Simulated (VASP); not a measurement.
Method: PBE GGA, VASP's PBE PAW potentials (set 64) (plane waves; VASP).

The input files of a VASP run:

**INCAR**
```
SYSTEM=Br
PREC=Accurate; ENCUT=300; LREAL=.FALSE.
LASPH=.TRUE.
EDIFF=1E-6; NELM=100; ALGO=Normal
LMAXMIX=4
ISMEAR=-1; SIGMA=0.01
GGA=PE
ISIF=2
LWAVE=.FALSE.; LCHARG=.FALSE.
```

**KPOINTS_OPT**
```
k-points along high-symmetry lines
5
Line-mode
Reciprocal
  0.000000   0.000000   0.000000 ! GAMMA
  0.500000  -0.500000   0.000000 ! Y

  0.500000  -0.500000   0.000000 ! Y
  0.637217  -0.362783   0.000000 ! F_0

  0.362783   0.362783   0.000000 ! DELTA_0
  0.000000   0.000000   0.000000 ! GAMMA

  0.000000   0.000000   0.000000 ! GAMMA
  0.000000   0.000000   0.500000 ! Z

  0.000000   0.000000   0.500000 ! Z
  0.362783   0.362783   0.500000 ! B_0

  0.637217  -0.362783   0.500000 ! G_0
  0.500000  -0.500000   0.500000 ! T

  0.500000  -0.500000   0.500000 ! T
  0.500000  -0.500000   0.000000 ! Y

  0.000000   0.000000   0.000000 ! GAMMA
  0.500000   0.000000   0.000000 ! S

  0.500000   0.000000   0.000000 ! S
  0.500000   0.000000   0.500000 ! R

  0.500000   0.000000   0.500000 ! R
  0.000000   0.000000   0.500000 ! Z

  0.000000   0.000000   0.500000 ! Z
  0.500000  -0.500000   0.500000 ! T
```

**POSCAR**
```
Br
17.4417440
  0.1284403670  -0.1912270929   0.0000000000
  0.1284403670   0.1912270929   0.0000000000
  0.0000000000   0.0000000000   0.5000000000
Br
4
Cartesian
  0.2211743119  -0.0000000000   0.4445000000
  0.1641467890  -0.0000000000   0.1945000000
  0.0927339450  -0.0000000000   0.3055000000
  0.0357064220  -0.0000000000   0.0555000000
```

### KPOINTS
```
kpoints
0
gamma
  5 5 2
```

POTCAR, in this order: Br (PBE.64 set). Program: vasp_std.

The path is coarsely sampled, so an indirect gap can come out somewhat too large.

Problem. Estimate the energy per atom (σ→0), pressure, largest force, band gap (over mesh and band path).

Solution. 
energy per atom (σ→0): -153.9 kJ/mol of atoms
band gap (over mesh and band path): 1.74 eV
pressure: 1.91 GPa
largest force: 0.02899 Ry/bohr

### OSZICAR
```
...
DAV:  10    -0.638103494165E+01   -0.92686E-04   -0.13501E-04   824   0.804E-02    0.752E-02
DAV:  11    -0.638103654238E+01   -0.16007E-05   -0.31440E-05   700   0.343E-02    0.955E-03
DAV:  12    -0.638103708138E+01   -0.53900E-06   -0.41531E-06   706   0.127E-02
   1 F= -.63810371E+01 E0= -.63810371E+01  d E =-.579406E-11
       N       E                     dE             ncg
       N       E                     dE             ncg
       N       E                     dE             ncg
       N       E                     dE             ncg
```

The structure is a typed Br crystal. The cell was not relaxed at this level.
